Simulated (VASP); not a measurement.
# BiIr2: structure and properties in VASP, part 5 of 6

Wanted: the relaxed cell of BiIr2 and its properties. The cell is invented: it takes the structure of COD entry 9009054, PIr2 (space group 225 there), with some of its atoms replaced by other elements, volume scaled by an estimate. It may not be a known or stable phase.

VASP 6.6.1; vdW-DF-cx; plane waves and PAW (Bi_d, Ir); invented cell.

Still holding for the runs below: This run has no spin polarisation. Its electron count is odd, so without a moment it is a metal by construction.

So far. Step 13 (Volume scan with vdW-DF-cx, volume scale 1.06): The pressure falls from -6.44 to -9.11 GPa. The parabola predicted -9.00 GPa, +0.11 GPa off. Step 15 (Fit for vdW-DF-cx): The fitted volume lies +0.06 % from the relaxed one. The relaxed cell has a = 6.178 Å (conventional setting).

## 16. Zone-centre phonons (vdW-DF-cx)

This step: vdW-DF-cx; plane waves and PAW (Bi_d, Ir); invented cell (VASP 6.6.1).

Zone-centre modes test whether the atoms sit at a minimum within this cell. IBRION = 6 takes the force constants from differences of forces between displaced cells, so the forces must be tight.

INCAR

```
SYSTEM = BiIr2
PREC = Accurate
ENCUT = 400
EDIFF = 1E-08
NELM = 100
ISMEAR = 1
SIGMA = 0.2
LREAL = .FALSE.
ALGO = Normal
GGA = CX
AGGAC = 0
LUSE_VDW = .TRUE.
LASPH = .TRUE.
NBANDS = 22
LORBIT = 11
LWAVE = .FALSE.
LCHARG = .FALSE.
IBRION = 6
NFREE = 2
POTIM = 0.015
ISIF = 2
NSW = 1
```

POSCAR

```
BiIr2
1.0
    0.0000000000      3.0890679032      3.0890679032
    3.0890679032      0.0000000000      3.0890679032
    3.0890679032      3.0890679032      0.0000000000
Bi Ir
1 2
Direct
    0.0000000000      0.0000000000      0.0000000000
    0.2500000000      0.2500000000      0.2500000000
    0.7500000000      0.7500000000      0.7500000000
```

KPOINTS

```
Automatic mesh
0
Gamma
11 11 11
0 0 0
```

PAW data sets: Bi_d and Ir (PBE family, release 64).

On the command line:

```sh
mpirun -np 1 vasp_std
```

Output:

```text
[... set-up lines as in an earlier step ...]
 entering main loop
       N       E                     dE             d eps       ncg     rms          rms(c)
DAV:   1     0.324817818251E+03    0.32482E+03   -0.13261E+04  2486   0.141E+03
DAV:   2     0.120046594811E+02   -0.31281E+03   -0.29766E+03  2464   0.446E+02
DAV:   3    -0.118272675355E+02   -0.23832E+02   -0.22728E+02  2996   0.138E+02
DAV:   4    -0.124875857653E+02   -0.66032E+00   -0.65878E+00  2868   0.247E+01
DAV:   5    -0.125120595824E+02   -0.24474E-01   -0.24470E-01  3600   0.426E+00    0.118E+01
DAV:   6    -0.120766507791E+02    0.43541E+00   -0.12199E+00  3122   0.107E+01    0.464E+00
DAV:   7    -0.120292859999E+02    0.47365E-01   -0.63889E-02  3164   0.362E+00    0.241E+00
DAV:   8    -0.120196956535E+02    0.95903E-02   -0.22338E-02  3378   0.171E+00    0.149E-01
DAV:   9    -0.120190515391E+02    0.64411E-03   -0.46695E-03  2914   0.101E+00    0.521E-02
DAV:  10    -0.120190383949E+02    0.13144E-04   -0.28054E-04  3274   0.256E-01    0.210E-02
DAV:  11    -0.120190427600E+02   -0.43651E-05   -0.18198E-05  2972   0.471E-02    0.115E-02
DAV:  12    -0.120190413644E+02    0.13956E-05   -0.27569E-06  3216   0.213E-02    0.212E-03
DAV:  13    -0.120190415157E+02   -0.15130E-06   -0.18613E-07  2852   0.426E-03    0.930E-04
DAV:  14    -0.120190415061E+02    0.96297E-08   -0.14733E-08  2212   0.144E-03
   1 F= -.12019042E+02 E0= -.12019991E+02  d E =0.284706E-02
 Found     2 degrees of freedom:
 Finite differences POTIM= 0.01500 DOF=   2
 bond charge predicted
       N       E                     dE             d eps       ncg     rms          rms(c)
DAV:   1    -0.120131532508E+02    0.58883E-02   -0.15684E+00  7570   0.639E+00    0.920E-02
DAV:   2    -0.120171504960E+02   -0.39972E-02   -0.40782E-02  6990   0.161E+00    0.821E-02
DAV:   3    -0.120171688551E+02   -0.18359E-04   -0.30017E-04  7612   0.145E-01    0.579E-02
DAV:   4    -0.120171703894E+02   -0.15343E-05   -0.46245E-05  8064   0.563E-02    0.143E-02
DAV:   5    -0.120171711647E+02   -0.77530E-06   -0.19264E-06  6890   0.114E-02    0.356E-03
DAV:   6    -0.120171710859E+02    0.78806E-07   -0.56356E-07  6542   0.576E-03    0.772E-04
DAV:   7    -0.120171710962E+02   -0.10268E-07   -0.80911E-08  6556   0.239E-03    0.382E-04
DAV:   8    -0.120171711049E+02   -0.86634E-08   -0.46412E-09  3702   0.574E-04
   2 F= -.12017171E+02 E0= -.12018121E+02  d E =0.284908E-02
[...]
3 F= -.12017171E+02 E0= -.12018121E+02  d E =0.284909E-02
[...]
4 F= -.12017881E+02 E0= -.12018827E+02  d E =0.283911E-02
 Finite differences progress:
  Degree of freedom:   2/  2
  Displacement:        1/  2
  Total:               3/  4
 bond charge predicted
       N       E                     dE             d eps       ncg     rms          rms(c)
DAV:   1    -0.120151552015E+02    0.27256E-02   -0.23439E+00  9516   0.638E+00    0.210E-01
DAV:   2    -0.120180496372E+02   -0.28944E-02   -0.31029E-02 12428   0.130E+00    0.143E-01
DAV:   3    -0.120179784340E+02    0.71203E-04   -0.84577E-04 12468   0.251E-01    0.101E-01
DAV:   4    -0.120179152117E+02    0.63222E-04   -0.20640E-04 14062   0.191E-01    0.632E-02
DAV:   5    -0.120178843706E+02    0.30841E-04   -0.16838E-04 14158   0.135E-01    0.108E-02
DAV:   6    -0.120178814007E+02    0.29699E-05   -0.99043E-06 11358   0.285E-02    0.564E-03
DAV:   7    -0.120178807578E+02    0.64286E-06   -0.40347E-06 11328   0.123E-02    0.117E-03
DAV:   8    -0.120178807657E+02   -0.78871E-08   -0.19602E-07 11944   0.422E-03    0.445E-04
DAV:   9    -0.120178807689E+02   -0.31646E-08   -0.95108E-09  7428   0.124E-03
   5 F= -.12017881E+02 E0= -.12018827E+02  d E =0.283913E-02
 Finite differences progress:
  Degree of freedom:   2/  2
  Displacement:        2/  2
  Total:               4/  4
```

Wall time 5.8 min (1 MPI rank of AMD EPYC 9R14 (Zen 4), shared host); peak memory 0.49 GiB.

From OUTCAR (step 16):

```text
   k-points           NKPTS =     56   k-points in BZ     NKDIM =     56   number of bands    NBANDS=     22

   NELECT =      33.0000    total number of electrons

 E-fermi :   8.0886

 k-point     1 :       0.0000    0.0000    0.0000
  band No.  band energies     occupation
    ...
     10       4.3560      2.00000
     11       4.3561      2.00000
     12       7.6842      2.01488
     13       7.6850      2.01508
     14       7.6865      2.01546
     15       8.7429     -0.00004
     16       8.8330     -0.00000
     17       8.8333     -0.00000
     18      13.0615      0.00000
     19      13.0682      0.00000
    ...

Total vdW correction in eV:      5.0095270

  Total        0.0028540      0.0014400      0.0014400      0.0000000      0.1728288      0.0000000
  in kB        0.0775629      0.0391340      0.0391340      0.0000000      4.6969317      0.0000000
  external PRESSURE =       0.0519436 kB  Pullay stress =       0.0000000 kB

 POSITION                                       TOTAL-FORCE (eV/Angst)
 -----------------------------------------------------------------------------------
      0.00000      0.00000      0.00000        -0.125114      0.000000      0.000000
      1.52953      1.54453      1.54453         0.154916      0.000000      0.000000
      4.63360      4.63360      4.63360        -0.029802      0.000000      0.000000
 -----------------------------------------------------------------------------------
    total drift:                                0.000172      0.000000      0.000000

  FREE ENERGIE OF THE ION-ELECTRON SYSTEM (eV)
  ---------------------------------------------------
  free  energy   TOTEN  =       -12.0178807689 eV

  energy  without entropy=      -12.0207198942  energy(sigma->0) =      -12.01882714

Total vdW correction in eV:      5.0095279

 Eigenvectors and eigenvalues of the dynamical matrix
 ----------------------------------------------------

   1 f  =    5.483835 THz    34.455952 2PiTHz  182.921050 cm-1    22.679310 meV
             X         Y         Z           dx          dy          dz
      0.000000  0.000000  0.000000     0.804666   -0.000551    0.000000
      1.544534  1.544534  1.544534    -0.419829    0.000288   -0.000000
      4.633602  4.633602  4.633602    -0.419829    0.000288    0.000000

   2 f  =    5.483835 THz    34.455952 2PiTHz  182.921050 cm-1    22.679310 meV
             X         Y         Z           dx          dy          dz
      0.000000  0.000000  0.000000     0.000470    0.685480    0.421432
      1.544534  1.544534  1.544534    -0.000245   -0.357644   -0.219879
      4.633602  4.633602  4.633602    -0.000245   -0.357644   -0.219879

   3 f  =    5.483835 THz    34.455952 2PiTHz  182.921050 cm-1    22.679310 meV
             X         Y         Z           dx          dy          dz
      0.000000  0.000000  0.000000    -0.000289   -0.421432    0.685480
      1.544534  1.544534  1.544534     0.000151    0.219879   -0.357644
      4.633602  4.633602  4.633602     0.000151    0.219879   -0.357644

   4 f  =    3.956555 THz    24.859767 2PiTHz  131.976463 cm-1    16.362989 meV
             X         Y         Z           dx          dy          dz
      0.000000  0.000000  0.000000    -0.000000   -0.000000   -0.000000
      1.544534  1.544534  1.544534    -0.265279    0.655368   -0.010928
      4.633602  4.633602  4.633602     0.265279   -0.655368    0.010928

   5 f  =    3.956555 THz    24.859767 2PiTHz  131.976463 cm-1    16.362989 meV
             X         Y         Z           dx          dy          dz
      0.000000  0.000000  0.000000     0.000000   -0.000000    0.000000
      1.544534  1.544534  1.544534    -0.013551   -0.017271   -0.706766
      4.633602  4.633602  4.633602     0.013551    0.017271    0.706766

   6 f  =    3.956555 THz    24.859767 2PiTHz  131.976463 cm-1    16.362989 meV
             X         Y         Z           dx          dy          dz
      0.000000  0.000000  0.000000    -0.000000    0.000000   -0.000000
      1.544534  1.544534  1.544534    -0.655319   -0.264941    0.019039
      4.633602  4.633602  4.633602     0.655319    0.264941   -0.019039

   7 f/i=    0.002012 THz     0.012642 2PiTHz    0.067114 cm-1     0.008321 meV
             X         Y         Z           dx          dy          dz
      0.000000  0.000000  0.000000    -0.584207   -0.104806   -0.015197
      1.544534  1.544534  1.544534    -0.559860   -0.100438   -0.014563
      4.633602  4.633602  4.633602    -0.559860   -0.100438   -0.014563

   8 f/i=    0.002012 THz     0.012642 2PiTHz    0.067114 cm-1     0.008321 meV
             X         Y         Z           dx          dy          dz
      0.000000  0.000000  0.000000     0.030995   -0.087745   -0.586390
      1.544534  1.544534  1.544534     0.029703   -0.084088   -0.561953
      4.633602  4.633602  4.633602     0.029703   -0.084088   -0.561953

   9 f/i=    0.002012 THz     0.012642 2PiTHz    0.067114 cm-1     0.008321 meV
             X         Y         Z           dx          dy          dz
      0.000000  0.000000  0.000000     0.101265   -0.577779    0.091809
      1.544534  1.544534  1.544534     0.097045   -0.553701    0.087983
      4.633602  4.633602  4.633602     0.097045   -0.553701    0.087983

 ELASTIC MODULI CONTR FROM IONIC RELAXATION (kBar)
 Direction    XX          YY          ZZ          XY          YZ          ZX
 --------------------------------------------------------------------------------
 XX           0.0000      0.0000      0.0000      0.0000      0.0000      0.0000
 YY           0.0000      0.0000      0.0000      0.0000      0.0000      0.0000
 ZZ           0.0000      0.0000      0.0000      0.0000      0.0000      0.0000
 XY           0.0000      0.0000      0.0000   -586.0272      0.0000      0.0000
 YZ           0.0000      0.0000      0.0000      0.0000   -586.0272      0.0000
 ZX           0.0000      0.0000      0.0000      0.0000      0.0000   -586.0272
 --------------------------------------------------------------------------------

[... 6 parts as in an earlier step ...]

[... 10 further parts left out ...]
```

CONTCAR:

```
BiIr2
   1.00000000000000
     0.0000000000000000    3.0890679032000001    3.0890679032000001
     3.0890679032000001    0.0000000000000000    3.0890679032000001
     3.0890679032000001    3.0890679032000001    0.0000000000000000
  Bi              Ir
     1     2
Direct
     0.0000000000000000    0.0000000000000000    0.0000000000000000
     0.2524279168458002    0.2475720831541998    0.2475720831541998
     0.7500000000000000    0.7500000000000000    0.7500000000000000
```

The last energy, forces, stress and levels in OUTCAR belong to the last displaced cell, not to the cell of POSCAR.

Numbers from this step:

```yaml
irreducible_k_points: 56
pressure_of_the_cell: -0.009180 GPa
largest_force_of_the_cell: 0 eV/Å
```

Modes at Γ, with each element's share of the kinetic energy:

```csv
mode,frequency (cm⁻¹),symmetry,Bi %,Ir %
1,-0.1,acoustic,35,65
2,-0.1,acoustic,35,65
3,-0.1,acoustic,35,65
4,132.0,T2g,0,100
5,132.0,T2g,0,100
6,132.0,T2g,0,100
7,182.9,T1u,65,35
8,182.9,T1u,65,35
9,182.9,T1u,65,35
```

Displacements in mode 5 (132.0 cm⁻¹), the largest set to 1:
```
Bi1  0.00  0.00  0.00
Ir2 -0.02 -0.02 -1.00
Ir3  0.02  0.02  1.00
```

Displacements in mode 8 (182.9 cm⁻¹), the largest set to 1:
```
Bi1  0.00  1.00  0.61
Ir2  0.00 -0.54 -0.33
Ir3  0.00 -0.54 -0.33
```

The three acoustic modes lie within 0.1 cm⁻¹ of zero, and all others are real. By the characters of their eigenvectors the optical modes sort into (cm⁻¹) Raman active: T2g 132; infrared active: T1u 183. With a centre of inversion no mode is active in both.

## 17. A single point (vdW-DF-cx), changed input

A single point gives energy, forces and stress at these settings. Some settings are moved from the usual, to see what they do.

INCAR

```
SYSTEM = BiIr2
PREC = Accurate
ENCUT = 400
EDIFF = 1E-06
NELM = 100
ISMEAR = 0
SIGMA = 0.05
LREAL = .FALSE.
ALGO = Normal
GGA = CX
AGGAC = 0
LUSE_VDW = .TRUE.
LASPH = .TRUE.
NBANDS = 22
LORBIT = 11
LWAVE = .FALSE.
LCHARG = .FALSE.
ISIF = 2
NELECT = 32.98
```

POSCAR is that of step 16.

KPOINTS

```
Automatic mesh
0
Gamma
8 8 8
0 0 0
```

On the command line:

```sh
mpirun -np 1 vasp_std
```

Output:

```text
[... set-up lines as in an earlier step ...]
 entering main loop
       N       E                     dE             d eps       ncg     rms          rms(c)
DAV:   1     0.329840026602E+03    0.32984E+03   -0.13342E+04  1276   0.141E+03
DAV:   2     0.126347761695E+02   -0.31721E+03   -0.30067E+03  1276   0.448E+02
DAV:   3    -0.119608504856E+02   -0.24596E+02   -0.23359E+02  1546   0.139E+02
DAV:   4    -0.126523920543E+02   -0.69154E+00   -0.69006E+00  1470   0.251E+01
DAV:   5    -0.126770986977E+02   -0.24707E-01   -0.24702E-01  1812   0.431E+00BRMIX: very serious problems
 the old and the new charge density differ
 old charge density:    33.00000 new   32.98000
    0.118E+01
DAV:   6    -0.122352503147E+02    0.44185E+00   -0.12520E+00  1600   0.108E+01    0.462E+00
DAV:   7    -0.121881274699E+02    0.47123E-01   -0.64547E-02  1612   0.365E+00    0.242E+00
DAV:   8    -0.121784397241E+02    0.96877E-02   -0.22661E-02  1740   0.172E+00    0.149E-01
DAV:   9    -0.121777913864E+02    0.64834E-03   -0.47016E-03  1528   0.102E+00    0.520E-02
DAV:  10    -0.121777753087E+02    0.16078E-04   -0.30599E-04  1724   0.265E-01    0.212E-02
DAV:  11    -0.121777789880E+02   -0.36793E-05   -0.19013E-05  1534   0.489E-02    0.110E-02
DAV:  12    -0.121777775426E+02    0.14453E-05   -0.30699E-06  1468   0.231E-02    0.220E-03
DAV:  13    -0.121777777030E+02   -0.16034E-06   -0.26068E-07   920   0.547E-03
   1 F= -.12177778E+02 E0= -.12176980E+02  d E =-.159568E-02
```

Elapsed: 31 s, on 1 MPI rank; peak memory 0.31 GiB.

(Continued in part 6 of 6.)

[Lines on the potential files, build, host, timing and source positions are cut from VASP's logs without a mark.]

[Logs are printed without paths, hosts, clocks, repeated set-up lines and the standing remarks that a program may print on its own settings, such as how far it seeks lower states.]

[Hosts, paths, dates, database ids (printed as entryN), source tags and the programs' standing remarks are cut or masked in the printed files.]

[A measured line is paired with the nearest computed mode of its activity, which favours agreement.]

[In band tables of VASP the shares of atoms and orbitals are scaled to a sum of 1 inside the atoms' spheres.]
